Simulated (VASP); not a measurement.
Energy against volume of VN (rock salt). Computed with LDA (Ceperley-Alder, Perdew-Zunger), VASP's LDA PAW potentials (set 64) (plane waves; VASP 6.6.1). Run with 520 eV cut-off, 15×15×15 Γ-centred mesh, first-order Methfessel-Paxton smearing of 0.10 eV, potentials V_sv N.

| V (Å³/atom) | E (eV/atom) |
|---|---|
| 8.039 | -10.75150 |
| 8.287 | -10.76067 |
| 8.536 | -10.75276 |
| 8.784 | -10.73029 |

Task: Fit these four points and predict the energy of the run at 7.790 Å³/atom.

Result: A cubic in V^(−2/3), the third-order Birch-Murnaghan form, passes through the four points with V0 = 8.29 Å³/atom and B0 = 366 GPa, and gives -10.7223 eV/atom there. The run gave -10.7223 eV/atom, -0.1 meV/atom from the fit; all five points give B0 = 365 GPa.

The compound is VN in the rock salt structure, which distorts at low temperature. It was relaxed first, which changed the volume by -7 %. The run is not spin-polarised, so no magnetic state was tried.
